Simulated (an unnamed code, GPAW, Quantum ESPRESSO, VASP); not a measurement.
# Code comparison for RuAl (P1, 2 atoms in the cell)

Self-consistent single point, at a second geometry (lattice scaled by 0.98). First geometry:

```
CELL_PARAMETERS angstrom
      2.99000     0.00000     0.00000
      0.00000     2.99000     0.00000
      0.00000     0.00000     2.99000
ATOMIC_POSITIONS crystal
  Al 0.49754 0.49206 0.49458
  Ru 0.00246 0.00794 0.00542
```

Shared settings, as the unnamed code writes them: kpoints.mp_grid.grid = 7 7 7; scf.occupations.method = gaussian; scf.occupations.width = 0.05 eV. Potentials and cutoffs stand in the table.

| code | model | ΔF from the first geometry (meV/atom) | pressure (GPa) | largest force (eV/Å) | cutoff |
|---|---|---|---|---|---|
| VASP | PBE, VASP's PBE PAW potentials (set 64) | 52.2 | 17.71 | 0.572 | 300 eV |
| unnamed code | PBE, default PAW files | 50.1 | 18.01 | 0.567 | default |
| GPAW | PBE, GPAW PAW datasets PBE (gpaw-data 1.0.1) | 54.6 | 18.93 | 0.580 | 600 eV |
| Quantum ESPRESSO | PBE, SSSP 1.1.2 efficiency (PBE) pseudopotentials | 48.8 | 17.71 | 0.565 | 60 Ry |

For VASP (by 0.7 GPa) the energy change implies a higher mean pressure, against the two pressures, than for the other programs: a sign of finite-basis (Pulay) stress.

On the unnamed code's run: spin polarisation is off.

The spread over the programs that give each value: ΔF from the first geometry within 5.8 meV/atom; pressure within 1.22 GPa; largest force within 0.015 eV/Å.

The unnamed code's pressure is given at a fixed set of plane waves, as the other plane-wave codes print theirs; with its correction for the finite basis it is 18.09 GPa. In the pressure, GPAW (by 1.07) lies more than 1 GPa from the median of the plane-wave programs.

VASP's run is marked for a possible Pulay error in its stress at this cutoff; no cutoff test was made.

The starting cell has typed, rounded lattice constants, without a prior relaxation at this level. Its atoms were displaced at random from the sites of space group no. 221. For this run, on top of that: lattice scaled by 0.98.

Left out of this page: ABINIT, CP2K, Elk, FLEUR and SIESTA (not drawn, or without a comparable value).

Keys are those of the unnamed code.
